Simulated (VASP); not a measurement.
These are PBEsol GGA, VASP's PBE PAW potentials (set 64) (plane waves; VASP) values and carry that method's errors. For the alloy's cell: Settings: 400 eV cut-off, 5×5×5 Γ-centred mesh, tetrahedra with Blöchl corrections, potentials Zn Se Hg.

```tsv
end member	E (eV/atom)	V (Å³/atom)	gap (eV)
HgSe (zinc blende)	-2.4052	28.98	0.00
ZnSe (zinc blende)	-3.3859	22.36	1.24
```

An ordered cell with a fraction 0.75 of the second end member relaxes to

Space group P-43m (No. 215); a = 5.759 Å, b = 5.759 Å, c = 5.759 Å, α = 90.00°, β = 90.00°, γ = 90.00°

```json
[
 {"atom": "Zn", "site": "3d", "symmetry": "-42.m", "x": "0.0000", "y": "0.0000", "z": "0.5000"},
 {"atom": "Se", "site": "4e", "symmetry": ".3m", "x": "0.7632", "y": "0.7632", "z": "0.7632"},
 {"atom": "Hg", "site": "1b", "symmetry": "-43m", "x": "0.5000", "y": "0.5000", "z": "0.5000"}
]
```

Unless said otherwise, spin-orbit coupling is left out, though it shifts the bands of the heavy elements here.

Question: Estimate the mixing energy, the deviation from a linear volume and the gap.

Answer: Its energy is -3.1262 eV/atom, so the mixing energy is 15 meV/atom. The volume of 23.88 Å³/atom lies -0.6 % from the linear mean. The cell is gapped, 0.57 eV.
